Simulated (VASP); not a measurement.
SrGa₄ (space group I4/mmm): the measured cell of entry 1522272 of the Crystallography Open Database is

```yaml
crystal:
  lattice:
    - [-2.22000, 2.22000, 5.37500]
    - [2.22000, -2.22000, 5.37500]
    - [2.22000, 2.22000, -5.37500]
  atoms:
    - { symbol: Sr, position: [0.00000, 0.00000, 0.00000] }
    - { symbol: Ga, position: [0.38000, 0.38000, 0.00000] }
    - { symbol: Ga, position: [0.62000, 0.62000, 0.00000] }
    - { symbol: Ga, position: [0.75000, 0.25000, 0.50000] }
    - { symbol: Ga, position: [0.25000, 0.75000, 0.50000] }
```

Calculation: LDA (Ceperley-Alder, Perdew-Zunger), VASP's LDA PAW potentials (set 64) (plane waves; VASP 6.6.1). Run with 400 eV cut-off, 11×11×11 Γ-centred mesh, tetrahedra with Blöchl corrections, potentials Sr_sv Ga_d.

The calculation is for a static lattice at zero pressure; the measurement, whose temperature isn't given here, holds thermal and zero-point expansion. The entry's conditions were not checked, so it may have been measured under pressure.

How far does the relaxed conventional cell lie from the measured one?

```
             measured  computed  difference
-----------  --------  --------  ----------
a (Å)           4.440     4.352      -2.0 %
c (Å)          10.750    10.421      -3.1 %
V (Å³/atom)     21.19     19.74      -6.9 %
```

The structure comes from a measured SrGa4 entry (I4/mmm) of the Crystallography Open Database, whose conditions weren't checked. It was relaxed first, which changed the volume by -7 %. Symmetry was kept, so distortions that lower it aren't found.
